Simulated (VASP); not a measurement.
Calculation: PBE GGA, VASP's PBE PAW potentials (set 64) (plane waves; VASP). Each cell was relaxed at this level.

Question: Which of these has an unstable (imaginary) mode at Γ?
A) RbBr, Fm-3m (225)
B) KTaO3, Pm-3m (221)
C) Si, Fd-3m (227)
D) Be, P6_3/mmc (194)

Answer: B, KTaO3, Pm-3m (221). Its optical Γ-point modes are 69i (×3), 179 (×3), 263 (×3), 505 (×3) cm⁻¹.
